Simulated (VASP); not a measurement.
A convergence study with VASP on MnSb (NiAs type): one setting is varied, all else stays as given below, so the limit is that of these other settings.

```
CELL_PARAMETERS angstrom
      2.06500    -3.57668     0.00000
      2.06500     3.57668     0.00000
      0.00000     0.00000     5.79000
ATOMIC_POSITIONS crystal
  Mn 0.00000 0.00000 0.50000
  Mn 0.00000 0.00000 0.00000
  Sb 0.33333 0.66667 0.25000
  Sb 0.66667 0.33333 0.75000
```
Starting moments (μB, in the order of the record's atoms Mn Mn Sb Sb): 3.6 3.6 0.0 0.0.

The numbers are results of PBE GGA, VASP's PBE PAW potentials (set 64) (plane waves; VASP), not measurements. The tightest run used: 550 eV cut-off, 18×18×11 Γ-centred mesh, first-order Methfessel-Paxton smearing of 0.10 eV, potentials Mn_pv Sb.

The moments were started parallel, and other spin orders were not tried in this run.

```tsv
setting	E (eV/atom)	pressure (GPa)	moment (μB)	irreducible k-points
1×1×1 mesh	-4.3286	-9.81	4.000	1
2×2×1 mesh	-6.7097	-5.69	6.500	2
3×3×2 mesh	-6.5320	-4.02	6.231	6
4×4×2 mesh	-6.5547	-4.85	6.154	8
5×5×3 mesh	-6.5799	-2.72	6.730	10
6×6×4 mesh	-6.5838	-2.58	6.697	21
7×7×4 mesh	-6.5838	-3.18	6.580	24
```

Task: These are the cheaper rows. Estimate the results at 18×18×11 mesh, and how far the last row shown lies from them.

Result: 
```tsv
quantity	tightest run	last row shown is off by
E (eV/atom)	-6.5813	-0.0025
pressure (GPa)	-2.75	-0.43
moment (μB)	6.678	-0.098
```

Left out are rungs that failed or repeat a setting and relaxations that didn't move; long series are thinned to 24 rows.

The compound is MnSb in the NiAs type structure. The cell was not relaxed at this level.
